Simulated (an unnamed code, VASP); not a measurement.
# Cross-check of TiO2 between VASP and the unnamed code

Wanted: the spread between two codes on one cell, functional and k mesh. The cell is taken from a series of runs on this material, whose earlier steps may have relaxed, scaled, displaced or heated it; both programs get it as it stands.

Method: plane waves, with VASP 6.6.1 beside it; PBE, in the unnamed code.

### 1. Set-up

The cell holds 3 atoms: 1 Ti and 2 O. Cell: a = 3.020 Å, b = 3.020 Å, c = 20.000 Å, α = 90.0°, β = 90.0°, γ = 120.0°. Vacuum lies along c.

Structure file:

```xyz
3
Lattice="3.0200 0.0000 0.0000 -1.5100 2.6154 0.0000 0.0000 0.0000 20.0000" Properties=species:S:1:pos:R:3
Ti    0.0000    0.0000   10.0000
O     0.0000    1.7436   11.1270
O     1.5100    0.8718    8.8730
```

### 2. VASP: single point, PBE, pair 1

A single point takes one fixed geometry, so differences don't come from the geometry; what else differs is listed under the comparison.

Lines of VASP's logs that name or quote its potential files are left out.

Contents of INCAR:

```
SYSTEM = TiO2
PREC = Accurate
ENCUT = 520
EDIFF = 1E-06
NELM = 120
ISMEAR = 0
SIGMA = 0.1
LREAL = .FALSE.
ALGO = Normal
GGA = PE
NBANDS = 18
LASPH = .TRUE.
LORBIT = 11
LWAVE = .FALSE.
LCHARG = .FALSE.
ISIF = 2
LDIPOL = .TRUE.
IDIPOL = 3
DIPOL = 0.5 0.5 0.5
LVHAR = .TRUE.
GGA_COMPAT = .FALSE.
EFERMI = MIDGAP
NELMDL = -8
KPAR = 2
```

Contents of POSCAR:

```
TiO2
1.0
    3.0200000000      0.0000000000      0.0000000000
   -1.5100000000      2.6154000000      0.0000000000
    0.0000000000      0.0000000000     20.0000000000
Ti O
1 2
Direct
    0.0000000000      0.0000000000      0.5000000000
    0.3333333333      0.6666666667      0.5563500000
    0.6666666667      0.3333333333      0.4436500000
```

Contents of KPOINTS:

```
Automatic mesh
0
Gamma
9 9 1
0 0 0
```

Potentials, in the order of the species: Ti_sv and O (PBE family, release 64).

Started as:

```sh
$ mpirun -np 2 vasp_std
```

Numbers of over 12 decimals in the logs are rounded to 6 here.

Output:

```text
[banner, memory and clock lines left out]
running    2 mpi-ranks, on    1 nodes
 distrk:  each k-point on    1 cores,    2 groups
 distr:  one band on    1 cores,    1 groups

 POSCAR found type information on POSCAR TiO
 POSCAR found :  2 types and       3 ions
 LDA part: xc-table for (Slater+PW92), standard interpolation
 POSCAR, INCAR and KPOINTS ok, starting setup
 FFT: planning ... GRIDC
 FFT: planning ... GRID_SOFT
 FFT: planning ... GRID
 WAVECAR not read
 entering main loop
       N       E                     dE             d eps       ncg     rms          rms(c)
DAV:   1     0.216985893678E+03    0.21699E+03   -0.12468E+04   528   0.113E+03
DAV:   2    -0.317200162584E+01   -0.22016E+03   -0.21231E+03   586   0.312E+02
DAV:   3    -0.332697687197E+02   -0.30098E+02   -0.29971E+02   670   0.114E+02
DAV:   4    -0.344427860162E+02   -0.11730E+01   -0.11703E+01   626   0.208E+01
DAV:   5    -0.345281898599E+02   -0.85404E-01   -0.85374E-01   660   0.388E+00
DAV:   6    -0.345308384962E+02   -0.26486E-02   -0.26485E-02   614   0.613E-01
DAV:   7    -0.345308737621E+02   -0.35266E-04   -0.35266E-04   678   0.835E-02
DAV:   8    -0.345308743370E+02   -0.57495E-06   -0.57506E-06   588   0.921E-03    0.193E+01
DAV:   9    -0.278326950192E+02    0.66982E+01   -0.58788E+01   578   0.758E+01    0.141E+01
DAV:  10    -0.265551578926E+02    0.12775E+01   -0.27446E+01   562   0.437E+01    0.685E+00
DAV:  11    -0.263686651290E+02    0.18649E+00   -0.71601E-01   484   0.711E+00    0.552E+00
DAV:  12    -0.263498272135E+02    0.18838E-01   -0.51196E+00   514   0.214E+01    0.566E+00
DAV:  13    -0.259743516467E+02    0.37548E+00   -0.22362E+00   570   0.125E+01    0.401E-01
DAV:  14    -0.259786288362E+02   -0.42772E-02   -0.71534E-02   504   0.245E+00    0.371E-01
[...]
DAV:  22    -0.259777799011E+02    0.54016E-05   -0.43179E-06   446   0.227E-02    0.115E-02
DAV:  23    -0.259778073580E+02   -0.27457E-04   -0.23284E-05   562   0.470E-02    0.840E-03
DAV:  24    -0.259778091364E+02   -0.17784E-05   -0.66136E-07   350   0.759E-03    0.719E-03
DAV:  25    -0.259778144828E+02   -0.53463E-05   -0.24143E-06   408   0.136E-02    0.154E-03
DAV:  26    -0.259778167200E+02   -0.22372E-05   -0.11205E-06   360   0.765E-03    0.202E-03
DAV:  27    -0.259778181393E+02   -0.14193E-05   -0.11462E-07   318   0.273E-03    0.170E-03
DAV:  28    -0.259778192271E+02   -0.10878E-05   -0.19867E-07   350   0.314E-03    0.360E-04
DAV:  29    -0.259778195411E+02   -0.31404E-06   -0.33546E-08   288   0.128E-03
   1 F= -.25977820E+02 E0= -.25977820E+02  d E =-.257963E-58
```

From OUTCAR (step 2):

```text
ion  position               nearest neighbor table
   1  0.000  0.000  0.500-   2 2.08   3 2.08   3 2.08   2 2.08   3 2.08   2 2.08
   2  0.333  0.667  0.556-   1 2.08   1 2.08   1 2.08
   3  0.667  0.333  0.444-   1 2.08   1 2.08   1 2.08

  LATTYP: Found a hexagonal cell.
 ALAT       =     3.0200000000
 C/A-ratio  =     6.6225165563

 Subroutine GETGRP returns: Found 12 space group operations
 (whereof 12 operations were pure point group operations)

The static configuration has the point symmetry D_3d.

 Found     12 irreducible k-points:

   k-points           NKPTS =     12   k-points in BZ     NKDIM =     12   number of bands    NBANDS=     18

   dimension x,y,z NGX =    24 NGY =   24 NGZ =  150
   dimension x,y,z NGXF=    48 NGYF=   48 NGZF=  300

   ENCUT  =  520.0 eV  38.22 Ry    6.18 a.u.   5.62  5.62 37.19*2*pi/ulx,y,z

   NELECT =      24.0000    total number of electrons

 k-points in reciprocal lattice and weights: Automatic mesh
   0.00000000  0.00000000  0.00000000       0.012
   0.11111111  0.00000000  0.00000000       0.074
   0.22222222 -0.00000000  0.00000000       0.074
   0.33333333  0.00000000  0.00000000       0.074
   0.44444444 -0.00000000  0.00000000       0.074
   0.11111111  0.11111111  0.00000000       0.074
   0.22222222  0.11111111  0.00000000       0.148
   0.33333333  0.11111111  0.00000000       0.148
   0.44444444  0.11111111  0.00000000       0.074
   0.22222222  0.22222222  0.00000000       0.074
   0.33333333  0.22222222  0.00000000       0.148
   0.33333333  0.33333333  0.00000000       0.025

 dipolmoment           0.000000      0.000000     -0.000000 electrons x Angstroem

 average (electrostatic) potential at core
       1 -87.0139       2 -79.7084       3 -79.7084

 E-fermi :  -5.0658

 k-point     1 :       0.0000    0.0000    0.0000
  band No.  band energies     occupation
    ...
      8      -8.7826      2.00000
      9      -8.7826      2.00000
     10      -6.6673      2.00000
     11      -6.2047      2.00000
     12      -6.2047      2.00000
     13      -3.7592      0.00000
     14      -3.7592      0.00000
     15      -2.6707      0.00000
     16      -0.6387      0.00000
     17      -0.6387      0.00000
    ...

 k-point     2 :       0.1111    0.0000    0.0000
  band No.  band energies     occupation
    ...
      8      -8.9526      2.00000
      9      -8.6948      2.00000
     10      -6.7746      2.00000
     11      -6.4445      2.00000
     12      -6.4268      2.00000
     13      -3.6866      0.00000
     14      -3.5266      0.00000
     15      -2.6653      0.00000
     16      -0.8871      0.00000
     17      -0.6578      0.00000
    ...

 k-point     3 :       0.2222   -0.0000    0.0000
  band No.  band energies     occupation
    ...
      8      -8.8736      2.00000
      9      -8.5031      2.00000
     10      -7.8280      2.00000
     11      -6.8077      2.00000
     12      -6.2567      2.00000
     13      -3.6765      0.00000
     14      -3.1141      0.00000
     15      -2.6339      0.00000
     16      -1.1725      0.00000
     17      -0.6642      0.00000
    ...

  Total       -3.6535330     -3.6535422     -6.4600226      0.0000000     -0.0000000     -0.0000000
  in kB      -37.0551484    -37.0552414    -65.5193476      0.0000000     -0.0000000     -0.0000000
  external PRESSURE =     -46.5432458 kB  Pullay stress =       0.0000000 kB

  energy-cutoff  :      520.00
  volume of cell :      157.97
      direct lattice vectors                 reciprocal lattice vectors
     3.020000000  0.000000000  0.000000000     0.331125828  0.191175346  0.000000000
    -1.510000000  2.615400000  0.000000000     0.000000000  0.382350692  0.000000000
     0.000000000  0.000000000 20.000000000     0.000000000  0.000000000  0.050000000

 POSITION                                       TOTAL-FORCE (eV/Angst)
 -----------------------------------------------------------------------------------
      0.00000      0.00000     10.00000        -0.000000      0.000000     -0.000000
     -0.00000      1.74360     11.12700        -0.000000     -0.000000     -2.844816
      1.51000      0.87180      8.87300         0.000000      0.000000      2.844816
 -----------------------------------------------------------------------------------
    total drift:                                0.000000      0.000000     -0.000000

  FREE ENERGIE OF THE ION-ELECTRON SYSTEM (eV)
  ---------------------------------------------------
  free  energy   TOTEN  =       -25.9778195411 eV

  energy  without entropy=      -25.9778195411  energy(sigma->0) =      -25.97781954

 vacuum level on the upper side and lower side of the slab         2.598         2.598

 total charge
# of ion       s       p       d       tot
------------------------------------------
    1        2.186   6.220   1.648  10.054
    2        1.579   3.363   0.000   4.942
    3        1.579   3.363   0.000   4.942
--------------------------------------------------
tot          5.344  12.947   1.648  19.939

[... 3 further parts left out ...]
```

The run ends at a pressure of -4.65 GPa, with forces up to 2.8 eV/Å.

### 3. The unnamed code: single point, PBE, pair 1

The unnamed code runs on its default PAW (the set named soft_2) files.

The same cell, functional, mesh and smearing now go to the unnamed code, which takes its cutoff from its data sets.

Contents of input.yaml:

```yaml
crystal:
  lattice:
    - [3.02, 0.0, 0.0]
    - [-1.51, 2.6154, 0.0]
    - [0.0, 0.0, 20.0]
  atoms:
    - { symbol: Ti, position: [0.0, 0.0, 0.5] }
    - { symbol: O, position: [0.333333, 0.666667, 0.55635] }
    - { symbol: O, position: [0.666667, 0.333333, 0.44365] }
  periodic: [true, true, false]
kpoints:
  mp_grid: { grid: [9, 9, 1] }
hamiltonian:
  xc: pbe
scf:
  occupations: { method: gaussian, width: 0.1 }
output:
  forces: true
  stress: true
  eigenvalues: true
```

Started as:

```sh
$ dft run input.yaml --threads 8 --pin off --max-ram 14336MiB --backend cpu --events-out ev --progress --plain --runs-dir out
```

Output:

```text
Warning: crystal.periodic: the lattice vector that does not repeat stood 0.000° off the slab's normal, 20.000 Å along it as the deck builds it. The run solves the slab on a vector along the normal, 28.308 Å long, with every atom where it was (on the deck's vector they left 17.75 Å outside them, and the widest stretch free of ions among them is 1.13 Å). A fractional position that the run reports is one of the run's ce [...]
Warning: the atoms were moved onto the symmetric positions of the space group found under crystal.symmetry.tolerance 1.0e-5 (fractional; no operation is sought that the atoms, as they stand in a round, miss by more than twice it, and no atom is moved by as much as it), and the run uses the moved positions. Before a round's move an operation carried an atom to 3.02e-6 Å from where it should land, the largest such dist [...]
crystal.periodic: the lattice vector that does not repeat stood 0.000° off the slab's normal, 20.000 Å along it as the deck builds it. The run solves the slab on a vector along the normal, 28.308 Å long, with every atom where it was (on the deck's vector they left 17.75 Å outside them, and the widest stretch free of ions among them is 1.13 Å). A fractional position that the run reports is one of the run's cell, which [...]
Engine: dft, aarch64-unknown-linux-gnu
Pseudopotentials: kind: paw
Pseudopotential: Ti, paw, valence charge 12, recommended cutoff 420 eV (normal), Ti.paw
Pseudopotential: O, paw, valence charge 6, recommended cutoff 420 eV (normal), O.paw
Functional definition: PBE
  parameter kappa = 0.804
  parameter beta = 0.066725
  exchange = pbe_x(kappa = kappa, mu = beta*pi^2/3)
  correlation = pbe_c(beta = beta)
Crystal: 3 atoms, lattice volume = 223.591 Å³
Basis set: ecut = 420 eV, 4295 PW (Γ), exchange–correlation on 48×48×384 points (8 copies of the dense FFT grid, shifted against one another)
Bands: 16, of which v1, the nominal top of the filled ones, is band 12 counted from 1 (11 counted from 0)
Symmetry: 12 space group operations
Space group: P-3m1 (ITA 164), of the structure as read, at distance tolerance 6.1e-5 Å
k-points: 12 of 81
Non-local potential: Ti, projectors of the file, l = 0: 3, l = 1: 2, l = 2: 3, l = 3: 1
Non-local potential: O, projectors of the file, l = 0: 2, l = 1: 2, l = 2: 1
PAW form: soft (Blöchl's): semilocal exchange-correlation on the pseudo side does not see the compensation charge
PAW one-centre angular grid: Ti, 590 points (default); XC on 64 Gauss nodes
PAW one-centre angular grid: O, 110 points (default); XC on 64 Gauss nodes
Initial density: superposition of atomic densities (neutral atoms: chi_scale 0, normalization atom), corrected by the library's trained network
Initial wavefunctions: pseudopotential atomic-orbital guess
Functional: x = pbe(κ = 0.804, μ = 0.219515), c = pbe(β = 0.066725)
SCF iter   1: F=—  HF=-3637.777497 eV  |F-HF|=—  |Δ(HF+E_count)|=         —  Δρ=2.24e-3  dr2=9.30e-3  ethr=1.77e-3  ⟨swp⟩=10.2  Hψ=1482  notcnv=0
preconditioner: auto → none  [insulator: Δε(μ)=2.249 eV  Ē_g=9.022 eV  σ=0.100 eV  W_gap=1.00  n_scr=16 (ndim 8)  ℏωp=9.9 eV  f_vac=0.814  D(μ)=0.00/eV (n_scr^D=0)  ε∞_Penn≈2.2]
SCF iter   2: F=—  HF=-3637.782374 eV  |F-HF|=—  |Δ(HF+E_count)|=   4.88e-3  Δρ=3.88e-3  dr2=4.21e-2  ethr=3.87e-5  ⟨swp⟩=3.6  Hψ=594  notcnv=0
SCF iter   3: F=—  HF=-3637.776538 eV  |F-HF|=—  |Δ(HF+E_count)|=   5.84e-3  Δρ=7.87e-4  dr2=7.53e-4  ethr=3.87e-5  ⟨swp⟩=2.7  Hψ=376  notcnv=0
SCF iter   4: F=—  HF=-3637.776869 eV  |F-HF|=—  |Δ(HF+E_count)|=   3.31e-4  Δρ=1.43e-4  dr2=2.34e-5  ethr=3.14e-6  ⟨swp⟩=2.8  Hψ=342  notcnv=0
SCF iter   5: F=—  HF=-3637.777003 eV  |F-HF|=—  |Δ(HF+E_count)|=   1.34e-4  Δρ=2.43e-5  dr2=4.80e-7  ethr=9.73e-8  ⟨swp⟩=3.1  Hψ=379  notcnv=0
SCF iter   6: F=-3637.777005 eV  HF=-3637.777005 eV  |F-HF|=1.76e-8  |Δ(HF+E_count)|=   1.40e-6  Δρ=5.89e-6  dr2=3.80e-8  ethr=4.17e-10  ⟨swp⟩=12.7  Hψ=1364  notcnv=0
SCF 1 converged in 6 iterations: F = -3637.777005 eV  dr2 = 3.80e-8
  greatest PAW one-centre occupation: 0.999 electrons in one spin orbital (limit 2), on the Ti atom at site 0 (counted from 0), in its partial waves of l = 0
SCF converged after 6 iterations
Free energy (F): -3637.777005 eV
Harris-Foulkes:  -3637.777005 eV  (|F-HF|=1.76e-8)
Internal energy: -3637.777005 eV  (E = F + TS)
E sigma→0 (E₀):  -3637.777005 eV
Fermi energy:    -7.647622 eV
--- Per-component energies (eV) ---
  E_band       = -606.432663
  E_kinetic    = 613.193885
  E_local      = -41249.600487  (includes V_loc(G=0)·N_el)
  E_nonlocal   = 98.141506
  E_hartree    = 20238.185434
  E_xc         = -243.987572
  E_vxc        = -308.729091  (∫ρ·V_xc dr)
  E_paw        = -1359.246277  (= ΣΔE_a)
  E_vpaw       = -235.806224  (= ΣTr[D̂ρ^β])
  E_aug_tail   = 0.004786  (compensation charges beyond the density's cutoff)
  E_ewald      = 18265.531720
  E_smearing   = -0.000000  (= −TS)
  E_closure    = 0.000000  (closes the sum)
  Σ components = -3637.777005   (vs F -3637.777005, Δ=0.00e0)
--- Forces (eV/Å), atoms counted from 1 ---
  atom   1  Ti     0.00000000    -0.00000000     0.00000000
  atom   2  O      0.00000000    -0.00000000    -2.89923444
  atom   3  O     -0.00000000     0.00000000     2.89923444
  max |Σ_I F_I| component: 1.05e-30 eV/Å
--- 2D stress c σ (N/m, compression-positive) ---
       -7.688836       0.000000       0.000000
        0.000000      -7.688836       0.000000
        0.000000       0.000000       0.000000
  P = ½ c Tr σ = -7.6888 N/m
--- Band table (eV; the first three rows and the last of 12) ---
  k-point 0: bands = [... 8 lower, -11.3660, -9.2542, -8.7893, -8.7893, -6.3277, -6.3277, -5.2428, -3.2050]
  k-point 1: bands = [... 8 lower, -11.2781, -9.3588, -9.0323, -9.0110, -6.2562, -6.0955, -5.2367, -3.4532]
  k-point 2: bands = [... 8 lower, -11.0867, -10.4119, -9.3916, -8.8472, -6.2483, -5.6830, -5.2036, -3.7358]
  k-point 11: bands = [... 8 lower, -11.1085, -10.1845, -10.1845, -9.8631, -5.8680, -5.3340, -5.3340, -3.3048]
```

Wall time 0.48 s (8 threads of Arm Neoverse V2, shared host); peak memory 0.55 GiB.

In the SCF lines HF is the Harris–Foulkes energy and dr2 the Hartree energy of the density residual, in eV; the loop may stop once dr2 is under the threshold and the program's other checks hold. Hψ counts applications of the Hamiltonian.

### 4. Comparison

Known differences besides the potentials themselves: the unnamed code cuts the interaction across the vacuum, VASP repeats the sheet with a dipole correction (LDIPOL); the cutoff is 420 eV in the unnamed code and 520 eV in VASP. Total energies have different zeros and are not compared.

Compared:

```csv
quantity,unnamed code,VASP,difference
gap on the k mesh (eV),2.288,2.278,+0.010
```

Forces (eV/Å; atoms numbered as in POSCAR):

```csv
atom,"unnamed code x, y, z","VASP x, y, z"
Ti1,"0.000, 0.000, 0.000","0.000, 0.000, 0.000"
O2,"0.000, 0.000, -2.899","0.000, 0.000, -2.845"
O3,"0.000, 0.000, 2.899","0.000, 0.000, 2.845"
```

The forces differ by 26 meV/Å r.m.s., which is 1.9 % of the r.m.s. force of 1.341 eV/Å (both taken over all components). A gap on the mesh is an upper bound, since the band edges may lie between its points. Where the cell holds vacuum, a pressure given here is an average over it and none of the material.

### 5. VASP: single point, PBE, pair 2

With cell and atoms fixed, the geometry can't cause a difference; cores, projectors, grids and the points listed under the comparison can. This pair takes another cell of the material, with 6 atoms against 3 for the pair before.

Changes to INCAR since step 2:

```diff
@@ -6,3 +6,3 @@
 ISMEAR = 0
-SIGMA = 0.1
+SIGMA = 0.02
 LREAL = .FALSE.
@@ -10,3 +10,3 @@
 GGA = PE
-NBANDS = 18
+NBANDS = 30
 LASPH = .TRUE.
@@ -18,3 +18,3 @@
 IDIPOL = 3
-DIPOL = 0.5 0.5 0.5
+DIPOL = 0.5 0.5 0.353
 LVHAR = .TRUE.
```

Contents of POSCAR:

```
TiO2
1.0
    2.9894192626      0.0000000000      0.0000000000
    0.0000000000      5.1778260479      0.0000000000
    0.0000000000      0.0000000000     28.3080000000
Ti O
2 4
Direct
    0.0000000000      0.0033516567      0.3560157905
    0.5000000000      0.4966483433      0.3504982692
    0.0000000000      0.3316296571      0.3873033807
    0.5000000000      0.8350370096      0.3873780623
    0.5000000000      0.1683703429      0.3192106790
    0.0000000000      0.6649629904      0.3191359974
```

Contents of KPOINTS:

```
Automatic mesh
0
Gamma
8 6 1
0 0 0
```

Started as:

```sh
$ mpirun -np 2 vasp_std
```

Output:

```text
[banner, memory and clock lines left out]
running    2 mpi-ranks, on    1 nodes
[...]
LDA part: xc-table for (Slater+PW92), standard interpolation
 POSCAR, INCAR and KPOINTS ok, starting setup
[...]
entering main loop
       N       E                     dE             d eps       ncg     rms          rms(c)
DAV:   1     0.541446309583E+03    0.54145E+03   -0.22312E+04  1528   0.128E+03
DAV:   2     0.340642409869E+02   -0.50738E+03   -0.49411E+03  1668   0.365E+02
DAV:   3    -0.627541588227E+02   -0.96818E+02   -0.96033E+02  1760   0.164E+02
DAV:   4    -0.692856056478E+02   -0.65314E+01   -0.65191E+01  1818   0.436E+01
[...]
DAV:  27    -0.530053237762E+02   -0.50960E-05   -0.24647E-07   682   0.229E-03    0.650E-04
DAV:  28    -0.530053250689E+02   -0.12927E-05   -0.63786E-08   600   0.135E-03    0.206E-04
DAV:  29    -0.530053257055E+02   -0.63662E-06   -0.23329E-08   600   0.901E-04
   1 F= -.53005326E+02 E0= -.53005326E+02  d E =0.000000E+00
```

Hardware: 2 MPI ranks of Intel Xeon 6975P-C (Granite Rapids), shared host.

OUTCAR, selected parts (step 5):

```text
  Total        0.5936944      0.6488019      0.2908160      0.0000000      0.0553165      0.0000000
  in kB        2.1708513      2.3723523      1.0633723      0.0000000      0.2022656      0.0000000
  external PRESSURE =       1.8688587 kB  Pullay stress =       0.0000000 kB

 POSITION                                       TOTAL-FORCE (eV/Angst)
 -----------------------------------------------------------------------------------
      0.00000      0.01735     10.07809         0.000000     -0.004699      0.119627
      1.49471      2.57156      9.92191         0.000000      0.004699     -0.119627
      0.00000      1.71712     10.96378         0.000000      0.043960      0.096266
      1.49471      4.32368     10.96590         0.000000     -0.014306      0.097154
      1.49471      0.87179      9.03622         0.000000     -0.043960     -0.096266
      0.00000      3.44306      9.03410         0.000000      0.014306     -0.097154
 -----------------------------------------------------------------------------------
    total drift:                                0.000000     -0.000030      0.000077

  FREE ENERGIE OF THE ION-ELECTRON SYSTEM (eV)
  ---------------------------------------------------
  free  energy   TOTEN  =       -53.0053257055 eV

  energy  without entropy=      -53.0053257055  energy(sigma->0) =      -53.00532571

[... 3 further parts left out ...]
[key lines of the parts left out:]
E-fermi :  -5.1437
```

The run ends at a pressure of 0.19 GPa, with forces up to 0.12 eV/Å.

(Continued in part 2 of 2.)

[Lines on the potential files, build, host, timing and source positions are cut from VASP's logs without a mark.]

[Logs are printed without paths, hosts, clocks, repeated set-up lines and the standing remarks that a program may print on its own settings, such as how far it seeks lower states.]

[Hosts, paths, dates, database ids (printed as entryN), source tags and the programs' standing remarks are cut or masked in the printed files.]

[VASP runs that did not converge can be left out without a line of their own.]
